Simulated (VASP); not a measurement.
# BaMgAlGe2 (a cell with a defect) in VASP: a series of runs

Runs on BaMgAlGe2 (a cell with a defect). Level: PBE. Tasks: single point, molecular dynamics.

Program: VASP 6.6.1. These are calculated values, not measurements. Logs are shortened: lines on timing, memory, paths and dates and some standing lists are left out, and cuts for length are marked.

## (1) The crystal as given

The cell holds a defect, 5 atoms: a = 4.862 Å, b = 4.679 Å, c = 6.614 Å, α = 68.18°, β = 70.30°, γ = 89.70°.

The cell was built by a generator and needn't be a form met in nature.

## (2) Single point, PBE

INCAR reads:

```
SYSTEM = BaMgAlGe2
PREC     = Accurate       ! precision mode
ENCUT    = 520            ! plane-wave cutoff, eV
EDIFF    = 1E-6           ! SCF threshold, eV
ISMEAR   = -5             ! smearing method
SIGMA    = 0.1            ! smearing width, eV
LREAL    = .False.        ! projectors in reciprocal space
LASPH    = .True.         ! aspherical terms in the spheres
NELM     = 100            ! most SCF steps
ALGO     = Normal         ! electronic algorithm
ISIF     = 2              ! what is computed and relaxed
LWAVE    = .False.        ! write WAVECAR
LCHARG   = .False.        ! write CHGCAR
GGA      = PE             ! functional
NBANDS   = 30             ! bands
```

KPOINTS reads:

```
Automatic mesh
0
Gamma
  3 4 3
  0 0 0
```

POSCAR reads:

```
BaMgAlGe2
1.0
    0.0128790000      4.8613260000      0.0893520000
    4.6788950000      0.0128790000     -0.0435070000
    2.3986640000      2.3287130000     -5.7074290000
Mg Al Ge Ba
1 1 2 1
Direct
    0.7074052767      0.2958915867      0.5595075683
    0.2153533051      0.7686076961      0.5031132991
    0.4003594670      0.3445244124      0.2333095507
    0.5687236743      0.6318783134      0.7963041622
    0.9994844590      0.0311494027      0.0154510408
```

Potentials or basis: VASP PAW PBE potentials, release 64 (Mg, Al, Ge_d, Ba_sv).

Command:

```sh
> cat potpaw_PBE.64/Mg/POTCAR potpaw_PBE.64/Al/POTCAR potpaw_PBE.64/Ge_d/POTCAR potpaw_PBE.64/Ba_sv/POTCAR > POTCAR
> mpirun -np 1 vasp_std > vasp.out
```

OUTCAR:

```text
SYSTEM = BaMgAlGe2
   PREC = Accurate
   ENCUT = 520
   EDIFF = 1E-6
   ISMEAR = -5
   LREAL = .False.
   LASPH = .True.
   NELM = 100
   ISIF = 2
   GGA = PE

 ion  position               nearest neighbor table
   1  0.707  0.296  0.560-   4 2.55   4 2.87   3 2.96   2 3.15   2 3.27   3 3.29   2 3.51   5 3.57
                             5 3.57   5 3.77   5 4.04
   2  0.215  0.769  0.503-   3 2.57   4 2.90   4 3.01   3 3.08   1 3.15   1 3.27   1 3.51   5 3.51
                             5 3.67   5 3.84   5 3.91
   3  0.400  0.345  0.233-   4 2.52   2 2.57   1 2.96   2 3.08   1 3.29   5 3.38   5 3.39   5 3.82

   4  0.569  0.632  0.796-   3 2.52   1 2.55   1 2.87   2 2.90   2 3.01   5 3.47   5 3.54   5 3.65
                             5 3.75
   5  0.999  0.031  0.015-   3 3.38   3 3.39   4 3.47   2 3.51   4 3.54   1 3.57   1 3.57   4 3.65
                             2 3.67   4 3.75   1 3.77   3 3.82   2 3.84   2 3.91   1 4.04

  LATTYP: Found a triclinic cell.
 ALAT       =     4.6791149963
 B/A-ratio  =     2.0121999902
 C/A-ratio  =     3.1338574747
 COS(alpha) =     0.0046486791
 COS(beta)  =     0.6237666723
 COS(gamma) =     0.7580356207

  Lattice vectors:

 A1 = (   4.6788950000,   0.0128790000,  -0.0435070000)
 A2 = (   7.0775590000,   2.3415920000,  -5.7509360000)
 A3 = (   9.2522360000,   0.2425370000,  11.3736890000)

Analysis of symmetry for initial positions (statically):
=====================================================================
 Subroutine PRICEL returns:
 Original cell was already a primitive cell.

 Routine SETGRP: Setting up the symmetry group for a
 triclinic supercell.

 Subroutine GETGRP returns: Found  1 space group operations
 (whereof  1 operations were pure point group operations)
 out of a pool of  2 trial point group operations.

The static configuration has the point symmetry C_1 .

Analysis of symmetry for dynamics (positions and initial velocities):
=====================================================================
 Subroutine PRICEL returns:
 Original cell was already a primitive cell.

 Routine SETGRP: Setting up the symmetry group for a
 triclinic supercell.

 Subroutine GETGRP returns: Found  1 space group operations
 (whereof  1 operations were pure point group operations)
 out of a pool of  2 trial point group operations.

The dynamic configuration has the point symmetry C_1 .

 Subroutine INISYM returns: Found  1 space group operations
 (whereof  1 operations are pure point group operations),
 and found     1 'primitive' translations

----------------------------------------------------------------------------------------

                                     Primitive cell

  volume of cell :     130.2829

  direct lattice vectors                    reciprocal lattice vectors
     0.012879000  4.861326000  0.089352000     0.000213453  0.204171817  0.083394742
     4.678895000  0.012879000 -0.043507000     0.214561865 -0.002209280  0.089272603
     2.398664000  2.328713000 -5.707429000    -0.001632236  0.003213230 -0.174585176

  length of vectors
     4.862164140  4.679114996  6.614471937     0.220546729  0.232403254  0.174622372

  position of ions in fractional coordinates (direct lattice)
     0.707405277  0.295891587  0.559507568
     0.215353305  0.768607696  0.503113299
     0.400359467  0.344524412  0.233309551
     0.568723674  0.631878313  0.796304162
     0.999484459  0.031149403  0.015451041

  ion indices of the primitive-cell ions
   primitive index   ion index
                 1           1
                 2           2
                 3           3
                 4           4
                 5           5

----------------------------------------------------------------------------------------

 KPOINTS: Automatic mesh

Automatic generation of k-mesh.
 Grid dimensions read from file:
 generate k-points for:    3    4    3

 Generating k-lattice:

  Cartesian coordinates                     Fractional coordinates (reciprocal lattice)
     0.000071151  0.068057272  0.027798247     0.333333333  0.000000000  0.000000000
     0.053640466 -0.000552320  0.022318151    -0.000000000  0.250000000  0.000000000
    -0.000544079  0.001071077 -0.058195059     0.000000000  0.000000000  0.333333333

  Length of vectors
     0.073515576  0.058100813  0.058207457

  Shift w.r.t. Gamma in fractional coordinates (k-lattice)
     0.000000000  0.000000000  0.000000000

 TETIRR: Found    106 inequivalent tetrahedra from      216

 Subroutine IBZKPT returns following result:
 ===========================================

 Found     19 irreducible k-points:

 Following reciprocal coordinates:
            Coordinates               Weight
  0.000000  0.000000  0.000000      1.000000
  0.333333  0.000000 -0.000000      2.000000
 -0.000000  0.250000 -0.000000      2.000000
  0.333333  0.250000 -0.000000      2.000000
 -0.333333  0.250000  0.000000      2.000000
 -0.000000  0.500000 -0.000000      1.000000
[... 11 lines left out ...]
  0.333333 -0.250000  0.333333      2.000000
 -0.333333 -0.250000  0.333333      2.000000
   k-points           NKPTS =     19   k-points in BZ     NKDIM =     19   number of bands    NBANDS=     30
   number of dos      NEDOS =    301   number of ions     NIONS =      5
   total plane-waves  NPLWV =  64800
   dimension x,y,z NGX =    36 NGY =   36 NGZ =   50
   dimension x,y,z NGXF=    72 NGYF=   72 NGZF=  100
   ions per type =               1   1   2   1
   NGX,Y,Z   is equivalent  to a cutoff of  12.31, 12.79, 12.57 a.u.
   NGXF,Y,Z  is equivalent  to a cutoff of  24.62, 25.58, 25.13 a.u.
 SYSTEM =  BaMgAlGe2
   PREC   = accura    normal or accurate (medium, high low for compatibility)
   ISTART =      0    job   : 0-new  1-cont  2-samecut
   ICHARG =      2    charge: 1-file 2-atom 10-const
   ISPIN  =      1    spin polarized calculation?
   LNONCOLLINEAR =      F non collinear calculations
   LSORBIT =      F    spin-orbit coupling
   LASPH  =      T    aspherical Exc in radial PAW
   ENCUT  =  520.0 eV  38.22 Ry    6.18 a.u.   9.04  8.70 12.30*2*pi/ulx,y,z
   NELM   =    100;   NELMIN=  2; NELMDL= -5     # of ELM steps
   EDIFF  = 0.1E-05   stopping-criterion for ELM
   LREAL  =      F    real-space projection
   EDIFFG = 0.1E-04   stopping-criterion for IOM
   NSW    =      0    number of steps for IOM
   IBRION =     -1    ionic relax: 0-MD 1-quasi-New 2-CG
   NFREE  =      0    steps in history (QN), initial steepest desc. (CG)
   ISIF   =      2    stress and relaxation
   ISYM   =      2    0-nonsym 1-usesym 2-fastsym
   POTIM  = 0.5000    time-step for ionic-motion
   TEBEG  =    0.0;   TEEND  =   0.0 temperature during run
   PSTRESS=    0.0 pullay stress
   NELECT =      43.0000    total number of electrons
   NUPDOWN=      -1.0000    fix difference up-down
   EMIN   =  10.00;   EMAX   =-10.00  energy-range for DOS
   EFERMI =   0.00;   METHOD = LEGACY
   ISMEAR =    -5;   SIGMA  =   0.10  broadening in eV -4-tet -1-fermi 0-gaus
   EFERMI_NEDOS =   21; number of points for ismear=-14 and -15
   IALGO  =     38    algorithm
   IMIX   =      4    mixing-type and parameters
     AMIX     =   0.40;   BMIX     =  1.00
     AMIX_MAG =   1.60;   BMIX_MAG =  1.00
  volume/ion in A,a.u.               =      26.06       175.84
  Fermi-wavevector in a.u.,A,eV,Ry     =   1.131363  2.137965 17.415203  1.279981
  Thomas-Fermi vector in A             =   2.268061
   LORBIT       =      0    0 simple, 1 ext, 2 COOP (PROOUT), +10 PAW based schemes
   GGA     = PE    functional components
   LHFCALC =     F    Hartree Fock is set to
   AEXX    =    0.0000 exact exchange contribution
   IVDW    =     0    specifies the selected vdW correction
   LEPSILON=     F    determine dielectric tensor
   LRPA    =     F    only Hartree local field effects (RPA)
 non-spin polarized calculation
 Fermi weights with tetrahedron method with Bloechl corrections
  energy-cutoff  :      520.00
  volume of cell :      130.28
 maximum number of plane-waves:      3519
   NGX = 19   NGY = 17   NGZ = 25

 number of electron      42.9999982 magnetization

 Free energy of the ion-electron system (eV)
  ---------------------------------------------------
  ext. energy  EPLUGINS =         0.00000000
  ---------------------------------------------------
  free energy    TOTEN  =       -17.57514789 eV

  energy without entropy =      -17.57514789  energy(sigma->0) =      -17.57514789

 E-fermi :   4.1563     XC(G=0):  -9.3126

 val. band max:        4.0544825442   @ k =   0.3333   0.5000  -0.0000
 cond. band min:       4.1484641717   @ k =   0.0000   0.0000   0.3333
 fundamental gap:      0.0939816275
 Fermi energy:         4.1562909273

 k-point     1 :       0.0000    0.0000    0.0000
  band No.  band energies     occupation
      1     -23.9577      2.00000
      2     -20.3023      2.00000
      3     -20.2297      2.00000
      4     -20.2210      2.00000
      5     -20.1654      2.00000
      6     -20.1595      2.00000
[... 22 lines left out ...]
     29       8.6384      0.00000
     30       8.9770      0.00000

 k-point     2 :       0.3333    0.0000   -0.0000
  band No.  band energies     occupation
      1     -23.9531      2.00000
      2     -20.3024      2.00000
      3     -20.2297      2.00000
      4     -20.2212      2.00000
      5     -20.1650      2.00000
      6     -20.1595      2.00000
[... 22 lines left out ...]
     29       8.5419      0.00000
     30       8.8351      0.00000

 k-point     3 :      -0.0000    0.2500   -0.0000
  band No.  band energies     occupation
      1     -23.9532      2.00000
      2     -20.3023      2.00000
      3     -20.2301      2.00000
      4     -20.2211      2.00000
      5     -20.1652      2.00000
      6     -20.1594      2.00000
[... 517 lines left out ...]
     29       8.3051      0.00000
     30       8.9305      0.00000

 k-point    19 :      -0.3333   -0.2500    0.3333
  band No.  band energies     occupation
      1     -23.9489      2.00000
      2     -20.3022      2.00000
      3     -20.2307      2.00000
      4     -20.2210      2.00000
      5     -20.1648      2.00000
      6     -20.1589      2.00000
[... 22 lines left out ...]
     29       8.4805      0.00000
     30       9.0496      0.00000

------------------------ aborting loop because EDIFF is reached ----------------------------------------

  FORCE on cell =-STRESS in cart. coord.  units (eV):
  Direction    XX          YY          ZZ          XY          YZ          ZX
  --------------------------------------------------------------------------------------
  -------------------------------------------------------------------------------------
  Total       -1.5672283     -1.9455956      0.6254194     -0.1181365     -0.3068388      0.5235953
  in kB      -19.2732665    -23.9263050      7.6912050     -1.4528043     -3.7734049      6.4390052
  external PRESSURE =     -11.8361222 kB  Pullay stress =       0.0000000 kB

 VOLUME and BASIS-vectors are now :
 -----------------------------------------------------------------------------
  energy-cutoff  :      520.00
  volume of cell :      130.28
      direct lattice vectors                 reciprocal lattice vectors
     0.012879000  4.861326000  0.089352000     0.000213453  0.204171817  0.083394742
     4.678895000  0.012879000 -0.043507000     0.214561865 -0.002209280  0.089272603
     2.398664000  2.328713000 -5.707429000    -0.001632236  0.003213230 -0.174585176

 POSITION                                       TOTAL-FORCE (eV/Angst)
 -----------------------------------------------------------------------------------
      2.73563      4.74567     -3.14302        -0.960765      0.040526      0.986677
      4.80581      2.22841     -2.88568        -0.306513      0.136366     -0.422061
      2.17678      2.49403     -1.31081         0.731942      0.017095     -1.111669
      4.87388      4.62725     -4.52152         0.899646     -0.015477      0.673529
      0.19568      4.89520     -0.00024        -0.364311     -0.178510     -0.126476
 -----------------------------------------------------------------------------------
    total drift:                                0.000078     -0.001318     -0.000996

  FREE ENERGIE OF THE ION-ELECTRON SYSTEM (eV)
  ---------------------------------------------------
  free  energy   TOTEN  =       -17.5751478881 eV

  energy  without entropy=      -17.5751478881  energy(sigma->0) =      -17.57514789
```

Run time: 47 s. Hardware: 1 thread of AMD EPYC 9R45 (Zen 5), shared host; peak memory 0.26 GiB.

What came out:

* Free energy: -17.5751 eV
* Pressure: -1.2 GPa
* Largest force: 1.378 eV/Å
* Band gap on the k mesh: none (metal or under the smearing width)

Forces in eV/Å, atoms in the order of the input:
```
Mg  -0.961  0.041  0.987
Al  -0.307  0.136 -0.422
Ge   0.732  0.017 -1.112
Ge   0.900 -0.015  0.674
Ba  -0.364 -0.179 -0.126
```

Caveat: the k mesh is coarse (spacing up to 0.46 Å⁻¹), so the values aren't converged; tetrahedron occupations give inexact forces and stress in metals.

(Continued in part 2 of 2.)
